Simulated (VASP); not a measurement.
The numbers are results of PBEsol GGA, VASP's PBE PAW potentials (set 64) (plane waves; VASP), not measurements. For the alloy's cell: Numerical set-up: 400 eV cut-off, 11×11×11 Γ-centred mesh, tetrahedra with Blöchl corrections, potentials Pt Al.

```tsv
end member	E (eV/atom)	V (Å³/atom)	gap (eV)
Al (fcc)	-4.0930	16.14	0.00
Pt (fcc)	-6.9625	15.00	0.00
```

An ordered cell with a fraction 0.75 of the second end member relaxes to

```
CELL_PARAMETERS angstrom
      3.87205     0.00000     0.00000
      0.00000     3.87205     0.00000
      0.00000     0.00000     3.87205
ATOMIC_POSITIONS crystal
  Pt 0.00000 0.00000 0.00000
  Pt 0.50000 0.50000 0.00000
  Pt 0.50000 0.00000 0.50000
  Al 0.00000 0.50000 0.50000
```

Unless said otherwise, spin-orbit coupling is left out, though it shifts the bands of the heavy elements here.

Problem. Estimate the mixing energy, the deviation from a linear volume and the gap.

Solution. Its energy is -6.9534 eV/atom, so the mixing energy is -708 meV/atom. The volume of 14.51 Å³/atom lies -5.1 % from the linear mean. The cell is without a gap at this level.
